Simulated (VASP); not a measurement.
Level of theory: PBEsol GGA, VASP's PBE PAW potentials (set 64) (plane waves; VASP).

A VASP calculation is set up with these files.

**KPOINTS**
```
Automatic mesh
0
Gamma
8 8 4
0 0 0
```

File POSCAR:
```
HfS2
1
    1.7944365043    -3.1080549880     0.0000000000
    1.7944365043     3.1080549880    -0.0000000000
   -0.0000000000    -0.0000000000     5.9232833877
Hf S
1 2
Direct
  0.0000000000   0.0000000000   0.0000000000
  0.3333330000   0.6666670000   0.2441744056
  0.6666670000   0.3333330000   0.7558255944
```

**INCAR**
```
ALGO = Normal
EDIFF = 1E-7
ENCUT = 530
GGA = PS
IBRION = 6
ISIF = 3
ISMEAR = 0
LASPH = .True.
LCHARG = .False.
LMAXMIX = 6
LREAL = .False.
LWAVE = .False.
NELM = 100
NFREE = 2
NSW = 1
POTIM = 0.015
PREC = Accurate
SIGMA = 0.05
SYSTEM = HfS2
```

POTCAR, in this order: Hf_pv S (PBE.64 set). Program: vasp_std.

The resulting files:

VASP stops with an error: RE_READ_KPOINTS: the new IBZ does not contain all k-points of the original IBZ. ... try setting KBLOWUP=.FALSE. ... as a last resort: switch off symmetry ----> I REFUSE TO CONTINUE WITH THIS SICK JOB ... BYE!!! <----

Without a dispersion term in the relaxation, distances and binding between the weakly bound layers, chains or molecules are unreliable, and so is what depends on them.

The compound is HfS2 in the 1T layered structure. It was relaxed first.
